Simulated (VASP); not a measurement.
A VASP calculation is set up with these files.

INCAR:
```
LCHARG = .FALSE.
ISMEAR = -1   # Fermi-Dirac
SIGMA = 0.01
ALGO = Normal   # blocked Davidson
LMAXMIX = 4   # l cut-off of mixed one-centre charges
ENCUT = 300
SYSTEM = CsI
GGA = PE   # PBE
LASPH = .TRUE.   # aspherical one-centre terms
NELM = 100   # most electronic steps
LREAL = .FALSE.
EDIFF = 1E-6   # SCF stop (eV)
ISIF = 2   # forces and stress, cell fixed
LWAVE = .FALSE.
PREC = Accurate
```

**POSCAR**
```
CsI
4.570
  1.0000000000   0.0000000000   0.0000000000
  0.0000000000   1.0000000000   0.0000000000
  0.0000000000   0.0000000000   1.0000000000
Cs I
1 1
direct
 -0.0019840000  -0.0004750000  -0.0040440000
  0.5019840000   0.5004750000   0.5040440000
```

File KPOINTS:
```
Automatic mesh
0
Gamma
4 4 4
0 0 0
```

POTCAR, in this order: Cs_sv I (PBE.64 set). Program: vasp_std.

Q: Translate this PBE calculation to Quantum ESPRESSO's pw.x.

A: One equivalent input (not run):
```
&CONTROL
  calculation = 'scf'
  pseudo_dir = './pseudo'
  outdir = './out'
  tprnfor = .true.
  tstress = .true.
/
&SYSTEM
  ibrav = 0
  nat = 2
  ntyp = 2
  ecutwfc = 70
  occupations = 'smearing'
  smearing = 'fermi-dirac'
  degauss = 0.000735
  input_dft = 'pbe'
/
&ELECTRONS
  conv_thr = 7.3e-08
  electron_maxstep = 100
/
ATOMIC_SPECIES
  Cs 132.905 Cs.upf
  I 126.904 I.upf
CELL_PARAMETERS angstrom
     4.5700000    0.0000000    0.0000000
     0.0000000    4.5700000    0.0000000
     0.0000000    0.0000000    4.5700000
ATOMIC_POSITIONS crystal
  Cs  -0.0019840 -0.0004750 -0.0040440
  I    0.5019840  0.5004750  0.5040440
K_POINTS automatic
  4 4 4 0 0 0
```
What does not carry over: the potentials are each code's own (VASP's PAW set, PseudoDojo norm-conserving files in pw.x), so ENCUT and ecutwfc are chosen apart and not converted; conv_thr bounds pw.x's estimated SCF error, while EDIFF bounds the energy change between steps.

The structure is a typed CsI crystal (Pm-3m). The cell was not relaxed at this level, atoms are displaced from their ideal sites.
